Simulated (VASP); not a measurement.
# RbZnPS4 (I-4) in VASP: further runs

RbZnPS4 is run at these levels: PBE, r2SCAN; tasks: single point.

Everything below comes from runs of VASP 6.6.1. Logs are shortened: lines on timing, memory, paths and dates and some standing lists are left out, and cuts for length are marked.

### 1 The cell of the first run

It takes space group I-4 (No. 82, tetragonal). The conventional cell has a = 6.803 Å, b = 6.803 Å, c = 8.502 Å, α = 90.00°, β = 90.00°, γ = 90.00°. Within 4.3 Å of Rb (site symmetry -4) lie 8 S at 3.15 to 3.73 Å and 4 P at 4.01 Å and 2 Zn at 4.25 Å. Zn (site symmetry -4) has 4 S at 2.35 Å within 3.1 Å. Within 2.7 Å of P (site symmetry -4) lie 4 S at 2.06 Å. Within 2.7 Å of S (site symmetry 1) lie 1 P at 2.06 Å and 1 Zn at 2.35 Å.

### 2 Single point, PBE

INCAR reads:

```
PREC     = Accurate       # precision mode
ENCUT    = 520            # plane-wave cutoff, eV
EDIFF    = 1E-7           # SCF threshold, eV
ISMEAR   = 0              # smearing method
SIGMA    = 0.01           # smearing width, eV
LREAL    = F              # projectors in reciprocal space
LASPH    = T              # aspherical terms in the spheres
NELM     = 80             # most SCF steps
ALGO     = Normal         # electronic algorithm
ISIF     = 2              # what is computed and relaxed
LWAVE    = F              # write WAVECAR
LCHARG   = F              # write CHGCAR
GGA      = PE             # functional
NBANDS   = 34             # bands
```

KPOINTS reads:

```
Automatic mesh
0
Gamma
  6 6 6
```

POSCAR reads:

```
RbZnPS4
1.0
   -3.4017210513      3.4017210513      4.2508807049
    3.4017210513     -3.4017210513      4.2508807049
    3.4017210513      3.4017210513     -4.2508807049
Rb Zn P S
1 1 1 4
Direct
    0.5000000000      0.5000000000      0.0000000000
    0.0000000000      0.0000000000      0.0000000000
    0.2500000000      0.7500000000      0.5000000000
    0.9996615801      0.8644651110      0.5957382681
    0.5960766880      0.0003384199      0.8648035309
    0.1355348890      0.7312731571      0.1351964691
    0.2687268429      0.4039233120      0.4042617319
```

Potentials or basis: VASP PAW PBE potentials, release 64 (Rb_sv, Zn, P, S).

Started as:

```
cat potpaw_PBE.64/Rb_sv/POTCAR potpaw_PBE.64/Zn/POTCAR potpaw_PBE.64/P/POTCAR potpaw_PBE.64/S/POTCAR > POTCAR
mpirun -np 1 vasp_std > vasp.out
```

OUTCAR:

```text
PREC = Accurate
   ENCUT = 520
   EDIFF = 1E-7
   ISMEAR = 0
   LREAL = F
   LASPH = T
   NELM = 80
   ISIF = 2
   GGA = PE

 ion  position               nearest neighbor table
   1  0.500  0.500  0.000-   4 3.15   5 3.15   6 3.15   7 3.15   6 3.73   7 3.73   5 3.73   4 3.73
                             3 4.01   3 4.01   3 4.01   3 4.01   2 4.25   2 4.25
   2  0.000  0.000  0.000-   4 2.35   5 2.35   6 2.35   7 2.35   1 4.25   1 4.25
   3  0.250  0.750  0.500-   4 2.06   5 2.06   6 2.06   7 2.06   1 4.01   1 4.01   1 4.01   1 4.01

   4  1.000  0.864  0.596-   3 2.06   2 2.35   1 3.15   1 3.73
   5  0.596  0.000  0.865-   3 2.06   2 2.35   1 3.15   1 3.73
   6  0.136  0.731  0.135-   3 2.06   2 2.35   1 3.15   1 3.73
   7  0.269  0.404  0.404-   3 2.06   2 2.35   1 3.15   1 3.73

  LATTYP: Found a body centered tetragonal cell.
 ALAT       =     6.8034421026
 C/A-ratio  =     1.2496264805

  Lattice vectors:

 A1 = (  -3.4017210513,   3.4017210513,   4.2508807049)
 A2 = (   3.4017210513,  -3.4017210513,   4.2508807049)
 A3 = (   3.4017210513,   3.4017210513,  -4.2508807049)

Analysis of symmetry for initial positions (statically):
=====================================================================
 Subroutine PRICEL returns:
 Original cell was already a primitive cell.

 Routine SETGRP: Setting up the symmetry group for a
 body centered tetragonal supercell.

 Subroutine GETGRP returns: Found  4 space group operations
 (whereof  4 operations were pure point group operations)
 out of a pool of 16 trial point group operations.

The static configuration has the point symmetry S_4 .

Analysis of symmetry for dynamics (positions and initial velocities):
=====================================================================
 Subroutine PRICEL returns:
 Original cell was already a primitive cell.

 Routine SETGRP: Setting up the symmetry group for a
 body centered tetragonal supercell.

 Subroutine GETGRP returns: Found  4 space group operations
 (whereof  4 operations were pure point group operations)
 out of a pool of 16 trial point group operations.

The dynamic configuration has the point symmetry S_4 .

 Subroutine INISYM returns: Found  4 space group operations
 (whereof  4 operations are pure point group operations),
 and found     1 'primitive' translations

----------------------------------------------------------------------------------------

                                     Primitive cell

  volume of cell :     196.7598

  direct lattice vectors                    reciprocal lattice vectors
    -3.401721051  3.401721051  4.250880705     0.000000000  0.146984421  0.117622685
     3.401721051 -3.401721051  4.250880705     0.146984421  0.000000000  0.117622685
     3.401721051  3.401721051 -4.250880705     0.146984421  0.146984421  0.000000000

  length of vectors
     6.419766272  6.419766272  6.419766272     0.188253861  0.188253861  0.207867362

  position of ions in fractional coordinates (direct lattice)
     0.500000000  0.500000000  0.000000000
     0.000000000  0.000000000  0.000000000
     0.250000000  0.750000000  0.500000000
     0.999661580  0.864465111  0.595738268
     0.596076688  0.000338420  0.864803531
     0.135534889  0.731273157  0.135196469
     0.268726843  0.403923312  0.404261732

  ion indices of the primitive-cell ions
   primitive index   ion index
                 1           1
                 2           2
                 3           3
                 4           4
                 5           5
                 6           6
                 7           7

----------------------------------------------------------------------------------------

 KPOINTS: Automatic mesh

Automatic generation of k-mesh.
 Grid dimensions read from file:
 generate k-points for:    6    6    6

 Generating k-lattice:

  Cartesian coordinates                     Fractional coordinates (reciprocal lattice)
     0.000000000  0.024497404  0.019603781     0.166666667  0.000000000 -0.000000000
     0.024497404  0.000000000  0.019603781     0.000000000  0.166666667 -0.000000000
     0.024497404  0.024497404  0.000000000     0.000000000  0.000000000  0.166666667

  Length of vectors
     0.031375643  0.031375643  0.034644560

  Shift w.r.t. Gamma in fractional coordinates (k-lattice)
     0.000000000  0.000000000  0.000000000

 Subroutine IBZKPT returns following result:
 ===========================================

 Found     36 irreducible k-points:

 Following reciprocal coordinates:
            Coordinates               Weight
  0.000000  0.000000  0.000000      1.000000
  0.166667 -0.000000  0.000000      8.000000
  0.333333 -0.000000  0.000000      8.000000
  0.500000  0.000000  0.000000      4.000000
  0.166667  0.166667  0.000000      8.000000
  0.333333  0.166667  0.000000      8.000000
[... 16 lines left out ...]
 -0.333333  0.333333 -0.166667      4.000000
 -0.166667  0.333333  0.166667      8.000000
 [... further k-points ...]
   k-points           NKPTS =     36   k-points in BZ     NKDIM =     36   number of bands    NBANDS=     34
   number of dos      NEDOS =    301   number of ions     NIONS =      7
   total plane-waves  NPLWV = 110592
   dimension x,y,z NGX =    48 NGY =   48 NGZ =   48
   dimension x,y,z NGXF=    96 NGYF=   96 NGZF=   96
   ions per type =               1   1   1   4
   NGX,Y,Z   is equivalent  to a cutoff of  12.43, 12.43, 12.43 a.u.
   NGXF,Y,Z  is equivalent  to a cutoff of  24.86, 24.86, 24.86 a.u.
 SYSTEM =  unknown system
   PREC   = accura    normal or accurate (medium, high low for compatibility)
   ISTART =      0    job   : 0-new  1-cont  2-samecut
   ICHARG =      2    charge: 1-file 2-atom 10-const
   ISPIN  =      1    spin polarized calculation?
   LNONCOLLINEAR =      F non collinear calculations
   LSORBIT =      F    spin-orbit coupling
   LASPH  =      T    aspherical Exc in radial PAW
   ENCUT  =  520.0 eV  38.22 Ry    6.18 a.u.  11.94 11.94 11.94*2*pi/ulx,y,z
   NELM   =     80;   NELMIN=  2; NELMDL= -5     # of ELM steps
   EDIFF  = 0.1E-06   stopping-criterion for ELM
   LREAL  =      F    real-space projection
   EDIFFG = 0.1E-05   stopping-criterion for IOM
   NSW    =      0    number of steps for IOM
   IBRION =     -1    ionic relax: 0-MD 1-quasi-New 2-CG
   NFREE  =      0    steps in history (QN), initial steepest desc. (CG)
   ISIF   =      2    stress and relaxation
   ISYM   =      2    0-nonsym 1-usesym 2-fastsym
   POTIM  = 0.5000    time-step for ionic-motion
   TEBEG  =    0.0;   TEEND  =   0.0 temperature during run
   PSTRESS=    0.0 pullay stress
   NELECT =      50.0000    total number of electrons
   NUPDOWN=      -1.0000    fix difference up-down
   EMIN   =  10.00;   EMAX   =-10.00  energy-range for DOS
   EFERMI =   0.00;   METHOD = LEGACY
   ISMEAR =     0;   SIGMA  =   0.01  broadening in eV -4-tet -1-fermi 0-gaus
   EFERMI_NEDOS =   21; number of points for ismear=-14 and -15
   IALGO  =     38    algorithm
   IMIX   =      4    mixing-type and parameters
     AMIX     =   0.40;   BMIX     =  1.00
     AMIX_MAG =   1.60;   BMIX_MAG =  1.00
  volume/ion in A,a.u.               =      28.11       189.69
  Fermi-wavevector in a.u.,A,eV,Ry     =   1.036938  1.959528 14.629530  1.075240
  Thomas-Fermi vector in A             =   2.171352
   LORBIT       =      0    0 simple, 1 ext, 2 COOP (PROOUT), +10 PAW based schemes
   GGA     = PE    functional components
   LHFCALC =     F    Hartree Fock is set to
   AEXX    =    0.0000 exact exchange contribution
   IVDW    =     0    specifies the selected vdW correction
   LEPSILON=     F    determine dielectric tensor
   LRPA    =     F    only Hartree local field effects (RPA)
 non-spin polarized calculation
 Gauss-broadening in eV      SIGMA  =   0.01
  energy-cutoff  :      520.00
  volume of cell :      196.76
 maximum number of plane-waves:      5322
   NGX = 23   NGY = 23   NGZ = 23

 number of electron      50.0000012 magnetization

 Free energy of the ion-electron system (eV)
  ---------------------------------------------------
  ext. energy  EPLUGINS =         0.00000000
  ---------------------------------------------------
  free energy    TOTEN  =       -28.26214179 eV

  energy without entropy =      -28.26214179  energy(sigma->0) =      -28.26214179

 E-fermi :   0.5997     XC(G=0):  -7.8597

 val. band max:        0.4791696996   @ k =   0.5000   0.0000   0.0000
 cond. band min:       3.3546009927   @ k =   0.0000   0.0000   0.0000
 fundamental gap:      2.8754312931
 Fermi energy:         0.5997400622

 k-point     1 :       0.0000    0.0000    0.0000
  band No.  band energies     occupation
      1     -24.3848      2.00000
      2     -14.2210      2.00000
      3     -11.4201      2.00000
      4     -11.4201      2.00000
      5     -10.8948      2.00000
      6      -8.5847      2.00000
[... 26 lines left out ...]
     33       8.0387      0.00000
     34       8.0782      0.00000

 k-point     2 :       0.1667   -0.0000    0.0000
  band No.  band energies     occupation
      1     -24.3847      2.00000
      2     -14.2073      2.00000
      3     -11.4601      2.00000
      4     -11.4217      2.00000
      5     -10.9355      2.00000
      6      -8.5970      2.00000
[... 26 lines left out ...]
     33       7.7367      0.00000
     34       8.0435      0.00000

 k-point     3 :       0.3333   -0.0000    0.0000
  band No.  band energies     occupation
      1     -24.3845      2.00000
      2     -14.1789      2.00000
      3     -11.5474      2.00000
      4     -11.4246      2.00000
      5     -11.0017      2.00000
      6      -8.5990      2.00000
[... 26 lines left out ...]
     33       7.4967      0.00000
     34       7.6750      0.00000
[... 704 lines left out ...]
 k-point    23 :      -0.3333    0.3333   -0.1667
  band No.  band energies     occupation
      1     -24.3844      2.00000
      2     -14.1614      2.00000
      3     -11.6157      2.00000
      4     -11.4083      2.00000
      5     -11.0382      2.00000
      6      -8.6108      2.00000
[... 26 lines left out ...]
     33       7.3939      0.00000
     34       7.7121      0.00000

 k-point    24 :      -0.1667    0.3333    0.1667
  band No.  band energies     occupation
      1     -24.3844      2.00000
      2     -14.1641      2.00000
      3     -11.5893      2.00000
      4     -11.4261      2.00000
      5     -11.0342      2.00000
      6      -8.5842      2.00000
[... 26 lines left out ...]
     33       7.5852      0.00000
     34       7.7124      0.00000

 [... further k-points ...]

------------------------ aborting loop because EDIFF is reached ----------------------------------------

  FORCE on cell =-STRESS in cart. coord.  units (eV):
  Direction    XX          YY          ZZ          XY          YZ          ZX
  --------------------------------------------------------------------------------------
  -------------------------------------------------------------------------------------
  Total        1.5884381      1.5884381      1.2445240      0.0000000      0.0000000      0.0000000
  in kB       12.9343492     12.9343492     10.1339217      0.0000002      0.0000000      0.0000000
  external PRESSURE =      12.0008733 kB  Pullay stress =       0.0000000 kB

 VOLUME and BASIS-vectors are now :
 -----------------------------------------------------------------------------
  energy-cutoff  :      520.00
  volume of cell :      196.76
      direct lattice vectors                 reciprocal lattice vectors
    -3.401721051  3.401721051  4.250880705     0.000000000  0.146984421  0.117622685
     3.401721051 -3.401721051  4.250880705     0.146984421  0.000000000  0.117622685
     3.401721051  3.401721051 -4.250880705     0.146984421  0.146984421  0.000000000

 POSITION                                       TOTAL-FORCE (eV/Angst)
 -----------------------------------------------------------------------------------
      0.00000      0.00000      4.25088        -0.000000      0.000000     -0.000000
      0.00000      0.00000      0.00000        -0.000000     -0.000000     -0.000000
      3.40172      0.00000      2.12544        -0.000000      0.000000     -0.000000
      1.56663      2.48644      5.39177         0.026251     -0.122126     -0.002372
      0.91528      4.96836     -1.14089         0.122126      0.026251      0.002372
      2.48644     -1.56663      3.10999        -0.122126     -0.026251      0.002372
      1.83509      0.91528      1.14089        -0.026251      0.122126     -0.002372
 -----------------------------------------------------------------------------------
    total drift:                               -0.000002     -0.000002     -0.000005

  FREE ENERGIE OF THE ION-ELECTRON SYSTEM (eV)
  ---------------------------------------------------
  free  energy   TOTEN  =       -28.2621417908 eV

  energy  without entropy=      -28.2621417908  energy(sigma->0) =      -28.26214179
```

Wall time 2.6 min (1 thread of Intel Xeon 6975P-C (Granite Rapids), shared host); peak memory 0.47 GiB.

What came out:

| Item | Value |
| --- | --- |
| Free energy | -28.2621 eV |
| Pressure | 1.2 GPa |
| Largest force | 0.125 eV/Å |
| Band gap on the k mesh | 2.88 eV (least direct gap 3.01 eV) |

Forces on the atoms (eV/Å):
```
Rb   0.000  0.000  0.000
Zn   0.000  0.000  0.000
P    0.000  0.000  0.000
S    0.026 -0.122 -0.002
S    0.122  0.026  0.002
S   -0.122 -0.026  0.002
S   -0.026  0.122 -0.002
```

Levels at points of the mesh, in eV from the valence-band top:
```
           k point  band 22  band 23  band 24  band 25  band 26  band 27  band 28  band 29
(0.00, 0.00, 0.00)    -0.91    -0.33    -0.20    -0.20     2.88     3.61     4.75     4.75
(0.50, 0.00, 0.00)    -0.85    -0.70    -0.40     0.00     3.13     3.62     4.22     4.69
(0.50, 0.50, 0.00)    -1.00    -0.43    -0.17    -0.05     3.21     3.50     3.99     4.78
(0.50, 0.50, 0.50)    -1.34    -0.37    -0.12    -0.12     3.12     3.85     4.67     4.67
```

### 3 Single point, r2SCAN

POSCAR reads:

```
RbZnPS4
1.0
    6.8034421030      0.0000000000      0.0000000000
    0.0000000000      6.8034421030      0.0000000000
    3.4017210510      3.4017210510      4.2508807050
Rb Zn P S
1 1 1 4
Direct
    0.5000000000      0.5000000000      0.0000000000
    0.0000000000      0.0000000000      0.0000000000
    0.2500000000      0.7500000000      0.5000000000
    0.5960766880      0.7312731571      0.2683884230
    0.2687268429      0.8644651110      0.7316115770
    0.9996615801      0.4039233120      0.7316115770
    0.1355348890      0.0003384199      0.2683884230
```

INCAR.step1 reads:

```
PREC = Accurate
ENCUT = 520
ISMEAR = 0
SIGMA = 0.01
LREAL = F
LASPH = T
NELM = 60
NBANDS = 34
GGA = PE
ALGO = Normal
EDIFF = 1E-4
LWAVE = T
LCHARG = F
```

INCAR.step2 reads:

```
PREC = Accurate
ENCUT = 520
EDIFF = 1E-7
ISMEAR = 0
SIGMA = 0.01
LREAL = F
LASPH = T
NELM = 60
ALGO = Normal
ISIF = 2
LWAVE = F
LCHARG = F
METAGGA = R2SCAN
LMIXTAU = T
NBANDS = 34
ISTART = 1
```

KPOINTS reads:

```
regular mesh
0
Gamma
  6 6 6
```

Potentials or basis: VASP PAW PBE potentials, release 64 (Rb_sv, Zn, P, S).

Started as:

```
cat potpaw_PBE.64/Rb_sv/POTCAR potpaw_PBE.64/Zn/POTCAR potpaw_PBE.64/P/POTCAR potpaw_PBE.64/S/POTCAR > POTCAR
cp INCAR.step1 INCAR
mpirun -np 1 vasp_std > vasp.out
cp INCAR.step2 INCAR
mpirun -np 1 vasp_std > vasp.out
```

It took 12 min on 1 thread of Intel Xeon 6975P-C (Granite Rapids), shared host; peak memory 0.53 GiB.

It converged, with:

| Quantity | Value |
| --- | --- |
| Free energy | -69.0551 eV |
| Pressure | -0.2 GPa |
| Largest force | 0.091 eV/Å |
| Band gap on the k mesh | 3.30 eV (least direct gap 3.38 eV) |

Forces on the atoms (eV/Å):
```
Rb   0.000  0.000  0.000
Zn   0.000  0.000  0.000
P    0.000  0.000  0.000
S   -0.069  0.040  0.045
S   -0.040 -0.069 -0.045
S    0.040  0.069 -0.045
S    0.069 -0.040  0.045
```

Levels at points of the mesh, in eV from the valence-band top:
```csv
k point,band 23,band 24,band 25,band 26,band 27,band 28
"(0.00, 0.00, 0.00)",-0.35,-0.20,-0.20,3.30,3.97,5.20
"(0.50, 0.00, 0.00)",-0.71,-0.41,0.00,3.53,4.03,4.63
"(0.50, 0.50, 0.00)",-0.44,-0.18,-0.05,3.58,3.94,4.36
"(0.00, 0.00, 0.50)",-0.38,-0.13,-0.13,3.48,4.30,5.09
```

Caveat: the PAW data sets were made with another functional, which shifts forces and pressure a little. A k mesh can miss the band edges.
